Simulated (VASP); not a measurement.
# CeTe (Fm-3m) in VASP: notebook, part 2 of 2

VASP 6.6.1. Earlier steps stand in the parts before.

## (3) Single point, PBEsol, collinear spin, ferromagnetic start (32.06 Å³/atom)

This run uses another cell than the first one, of 32.06 Å³/atom.

Input file INCAR:

```
SYSTEM = CeTe
  ALGO = Normal
  EDIFF = 1E-6
  ENCUT = 520
  GGA = PS
  ISIF = 2
  ISMEAR = 0
  ISPIN = 2
  LASPH = .True.
  LCHARG = .False.
  LMAXMIX = 6
  LORBIT = 11
  LREAL = .False.
  LWAVE = .False.
  MAGMOM = 1.15 0
  NBANDS = 20
  NELM = 150
  PREC = Accurate
  SIGMA = 0.05
```

Input file KPOINTS:

```
k-points
0
Gamma
  10 10 10
  0 0 0
```

Input file POSCAR:

```
CeTe
1.0
    0.0000000000      3.1766474418      3.1766474418
    3.1766474418      0.0000000000      3.1766474418
    3.1766474418      3.1766474418      0.0000000000
Ce Te
1 1
Direct
    0.5000000000      0.5000000000      0.5000000000
    0.0000000000      0.0000000000      0.0000000000
```

Potentials or basis: VASP PAW PBE potentials, release 64 (Ce, Te).

On the command line:

```bash
cat potpaw_PBE.64/Ce/POTCAR potpaw_PBE.64/Te/POTCAR > POTCAR
mpirun -np 1 vasp_std > vasp.out
```

It took 73 s on 1 thread of Intel Xeon 6975P-C (Granite Rapids), shared host; peak memory 0.31 GiB.

It converged, with:

```
Free energy                                           : -12.7074 eV
Pressure                                              : -2.9 GPa
Net moment                                            : 1.12 μB per cell
Site moments                                          : Ce +0.96; Te -0.02 μB
Valence electrons inside the program's atomic spheres : Ce 9.60; Te 3.49
```

Levels at points of the mesh, in eV from the Fermi level:
Spin up:
| k point | band 5 | band 6 | band 7 | band 8 | band 9 | band 10 | band 11 | band 12 | band 13 | band 14 |
| --- | --- | --- | --- | --- | --- | --- | --- | --- | --- | --- |
| (0.00, 0.00, 0.00) | -12.33 | -2.25 | -2.25 | -2.25 | -0.02 | -0.02 | -0.02 | 0.03 | 0.22 | 0.22 |
| (0.50, 0.00, 0.00) | -11.19 | -5.32 | -3.83 | -3.83 | -0.08 | 0.01 | 0.01 | 0.19 | 0.19 | 0.23 |
| (0.50, 0.50, 0.00) | -11.90 | -3.70 | -2.68 | -2.68 | -1.65 | 0.05 | 0.11 | 0.13 | 0.13 | 0.28 |
Spin down:
```tsv
k point	band 5	band 6	band 7	band 8	band 9	band 10	band 11	band 12
(0.00, 0.00, 0.00)	-12.30	-2.17	-2.17	-2.17	0.22	0.22	0.22	0.51
(0.50, 0.00, 0.00)	-11.16	-5.21	-3.76	-3.76	0.41	0.63	0.63	0.76
(0.50, 0.50, 0.00)	-11.90	-3.60	-2.60	-2.60	-1.42	0.66	0.71	0.74
```

Caveat: the magnetic or orbital state may not be the lowest; the PAW data sets were made with another functional, which shifts forces and pressure a little; spin-orbit coupling is left out, which moves the levels of the heavy elements; semilocal functionals describe open f shells poorly, which spoils levels, moments and volumes.

## (4) Single point, PBEsol, collinear spin, ferromagnetic start (30.40 Å³/atom)

This run uses another cell than the first one, of 30.40 Å³/atom.

Input file INCAR:

```
SYSTEM = CeTe
ALGO     = Normal         ! electronic algorithm
EDIFF    = 1E-6           ! SCF threshold, eV
ENCUT    = 520            ! plane-wave cutoff, eV
GGA      = PS             ! functional
ISIF     = 2              ! what is computed and relaxed
ISMEAR   = 0              ! smearing method
ISPIN    = 2              ! spin polarisation
LASPH    = .TRUE.         ! aspherical terms in the spheres
LCHARG   = .FALSE.        ! write CHGCAR
LMAXMIX  = 6              ! l up to which the mixer works
LORBIT   = 11             ! projections on sites
LREAL    = .FALSE.        ! projectors in reciprocal space
LWAVE    = .FALSE.        ! write WAVECAR
MAGMOM   = 0.91 0         ! initial moments
NBANDS   = 20             ! bands
NELM     = 150            ! most SCF steps
PREC     = Accurate       ! precision mode
SIGMA    = 0.05           ! smearing width, eV
```

Input file KPOINTS:

```
k-points
0
G
  10 10 10
  0 0 0
```

Input file POSCAR:

```
CeTe
1.0
    0.0000000000      3.1211498111      3.1211498111
    3.1211498111      0.0000000000      3.1211498111
    3.1211498111      3.1211498111      0.0000000000
Ce Te
1 1
Direct
    0.5000000000      0.5000000000      0.5000000000
    0.0000000000      0.0000000000      0.0000000000
```

On the command line:

```bash
cat potpaw_PBE.64/Ce/POTCAR potpaw_PBE.64/Te/POTCAR > POTCAR
mpirun -np 1 vasp_std > vasp.out
```

Wall time 71 s (1 thread of Intel Xeon 6975P-C (Granite Rapids), shared host); peak memory 0.31 GiB.

Results (log left out):

| Item | Value |
| --- | --- |
| Free energy | -12.7396 eV |
| Pressure | -0.3 GPa |
| Net moment | 0.93 μB per cell |
| Site moments | Ce +0.80; Te -0.02 μB |
| Valence electrons inside the program's atomic spheres | Ce 9.64; Te 3.52 |

Levels at points of the mesh, in eV from the Fermi level:
Spin up:
| k point | band 6 | band 7 | band 8 | band 9 | band 10 | band 11 | band 12 | band 13 |
| --- | --- | --- | --- | --- | --- | --- | --- | --- |
| (0.00, 0.00, 0.00) | -2.24 | -2.24 | -2.24 | -0.03 | -0.03 | -0.03 | -0.02 | 0.26 |
| (0.50, 0.00, 0.00) | -5.45 | -3.92 | -3.92 | -0.11 | 0.02 | 0.02 | 0.18 | 0.18 |
| (0.50, 0.50, 0.00) | -3.65 | -2.63 | -2.63 | -1.75 | 0.08 | 0.10 | 0.14 | 0.14 |
Spin down:
| k point | band 5 | band 6 | band 7 | band 8 | band 9 | band 10 | band 11 | band 12 | band 13 | band 14 |
| --- | --- | --- | --- | --- | --- | --- | --- | --- | --- | --- |
| (0.00, 0.00, 0.00) | -12.42 | -2.16 | -2.16 | -2.16 | 0.15 | 0.15 | 0.15 | 0.41 | 0.79 | 0.79 |
| (0.50, 0.00, 0.00) | -11.08 | -5.36 | -3.87 | -3.87 | 0.32 | 0.52 | 0.52 | 0.69 | 0.69 | 0.74 |
| (0.50, 0.50, 0.00) | -11.99 | -3.57 | -2.56 | -2.56 | -1.58 | 0.59 | 0.59 | 0.65 | 0.65 | 0.72 |

Caveat: the magnetic or orbital state may not be the lowest; the PAW data sets were made with another functional, which shifts forces and pressure a little; spin-orbit coupling is left out, which moves the levels of the heavy elements; semilocal functionals describe open f shells poorly, which spoils levels, moments and volumes. The state reached can hang on the start; a lower one may exist.

## (5) Single point, PBEsol, collinear spin, ferromagnetic start (30.25 Å³/atom)

This run uses another cell than the first one, of 30.25 Å³/atom.

Input file INCAR:

```
  PREC = Accurate
  ENCUT = 520
  EDIFF = 1E-6
  ISMEAR = 0
  SIGMA = 0.05
  LREAL = False
  LASPH = True
  NELM = 150
  ALGO = Normal
  ISIF = 2
  LWAVE = False
  LCHARG = True
  ISPIN = 2
  MAGMOM = 1.09 0
  LORBIT = 11
  LMAXMIX = 6
  GGA = PS
  LELF = True
  LVHAR = True
  NBANDS = 20
```

Input file KPOINTS:

```
regular mesh
0
Gamma
  10 10 10
```

Input file POSCAR:

```
CeTe
1.0
    0.0000000000      3.1157678730      3.1157678730
    3.1157678730      0.0000000000      3.1157678730
    3.1157678730      3.1157678730      0.0000000000
Ce Te
1 1
Direct
    0.5000000000      0.5000000000      0.5000000000
    0.0000000000      0.0000000000      0.0000000000
```

Potentials or basis: VASP PAW PBE potentials, release 64 (Ce, Te).

On the command line:

```bash
cat potpaw_PBE.64/Ce/POTCAR potpaw_PBE.64/Te/POTCAR > POTCAR
mpirun -np 1 vasp_std > vasp.out
```

OUTCAR:

```text
PREC = Accurate
   ENCUT = 520
   EDIFF = 1E-6
   ISMEAR = 0
   LREAL = False
   LASPH = True
   NELM = 150
   ISIF = 2
   ISPIN = 2
   LORBIT = 11
   GGA = PS

 ion  position               nearest neighbor table
   1  0.500  0.500  0.500-   2 3.12   2 3.12   2 3.12   2 3.12   2 3.12   2 3.12
   2  0.000  0.000  0.000-   1 3.12   1 3.12   1 3.12   1 3.12   1 3.12   1 3.12

  LATTYP: Found a face centered cubic cell.
 ALAT       =     6.2315357460

  Lattice vectors:

 A1 = (   0.0000000000,   3.1157678730,   3.1157678730)
 A2 = (   3.1157678730,   0.0000000000,   3.1157678730)
 A3 = (   3.1157678730,   3.1157678730,   0.0000000000)

Analysis of symmetry for initial positions (statically):
=====================================================================
 Subroutine PRICEL returns:
 Original cell was already a primitive cell.

 Routine SETGRP: Setting up the symmetry group for a
 face centered cubic supercell.

 Subroutine GETGRP returns: Found 48 space group operations
[... 746 lines left out ...]
  band No.  band energies     occupation
      1     -26.6312      1.00000
      2      -9.4526      1.00000
      3      -9.4526      1.00000
      4      -9.4526      1.00000
      5      -4.3001      1.00000
      6       5.9668      1.00000
[... 541 lines left out ...]
     19      11.5509      0.00000
     20      11.8068      0.00000

 [... further k-points ...]
[... 5 lines left out ...]
  --------------------------------------------------------------------------------------
  -------------------------------------------------------------------------------------
  Total        0.0099817      0.0099817      0.0099817     -0.0000000     -0.0000000     -0.0000000
  in kB        0.2643560      0.2643560      0.2643560     -0.0000000     -0.0000000     -0.0000000
  external PRESSURE =       0.2643560 kB  Pullay stress =       0.0000000 kB

 VOLUME and BASIS-vectors are now :
 -----------------------------------------------------------------------------
  energy-cutoff  :      520.00
  volume of cell :       60.50
      direct lattice vectors                 reciprocal lattice vectors
     0.000000000  3.115767873  3.115767873    -0.160474085  0.160474085  0.160474085
     3.115767873  0.000000000  3.115767873     0.160474085 -0.160474085  0.160474085
     3.115767873  3.115767873  0.000000000     0.160474085  0.160474085 -0.160474085

 POSITION                                       TOTAL-FORCE (eV/Angst)
 -----------------------------------------------------------------------------------
      3.11577      3.11577      3.11577        -0.000000     -0.000000     -0.000000
      0.00000      0.00000      0.00000         0.000000      0.000000      0.000000
 -----------------------------------------------------------------------------------
    total drift:                                0.000000      0.000000      0.000000

  FREE ENERGIE OF THE ION-ELECTRON SYSTEM (eV)
  ---------------------------------------------------
  free  energy   TOTEN  =       -12.7396859966 eV

  energy  without entropy=      -12.7255329880  energy(sigma->0) =      -12.73260949

 total charge

# of ion       s       p       d       f       tot
--------------------------------------------------
    1        2.019   5.681   0.817   1.125   9.642
    2        1.345   2.125   0.048   0.000   3.518
--------------------------------------------------
tot          3.364   7.806   0.865   1.125  13.160

 magnetization (x)

# of ion       s       p       d       f       tot
--------------------------------------------------
    1       -0.002  -0.002   0.043   0.736   0.776
    2       -0.002  -0.020   0.006   0.000  -0.016
--------------------------------------------------
tot         -0.004  -0.022   0.049   0.736   0.760
```

It took 69 s on 1 thread of Intel Xeon 6975P-C (Granite Rapids), shared host; peak memory 0.31 GiB.

What came out:

```yaml
Free_energy: -12.7397 eV
Pressure: 0.0 GPa
Net_moment: 0.89 μB per cell
Site_moments: Ce +0.78; Te -0.02 μB
Valence_electrons_inside_the_program's_atomic_spheres: Ce 9.64; Te 3.52
```

Caveat: the magnetic or orbital state may not be the lowest; the PAW data sets were made with another functional, which shifts forces and pressure a little; spin-orbit coupling is left out, which moves the levels of the heavy elements; semilocal functionals describe open f shells poorly, which spoils levels, moments and volumes. The state reached can hang on the start; a lower one may exist.

## (6) Summary

```csv
cell,gap on the mesh (eV),pressure (GPa),moment (μB)
"a = 4.529 Å, angles 60.0°, 2 atoms",none,-3.9,1.19
"a = 4.492 Å, angles 60.0°, 2 atoms",none,-2.9,1.12
"a = 4.414 Å, angles 60.0°, 2 atoms",none,-0.3,0.93
"a = 4.406 Å, angles 60.0°, 2 atoms",none,0.0,0.89
```

Alike in all rows: task single point; level PBEsol; potentials or basis VASP PAW PBE potentials, release 64 (Ce, Te); spin collinear, ferromagnetic start; k mesh 10 × 10 × 10; cutoff (eV) 520; smearing gaussian 0.05 eV.

Caveats: the magnetic or orbital state may not be the lowest; the PAW data sets were made with another functional, which shifts forces and pressure a little; spin-orbit coupling is left out, which moves the levels of the heavy elements; semilocal functionals describe open f shells poorly, which spoils levels, moments and volumes; the cell stands under tension (at least some runs).

Total energies depend on the potentials used, so only differences within one code and one set of settings carry meaning.
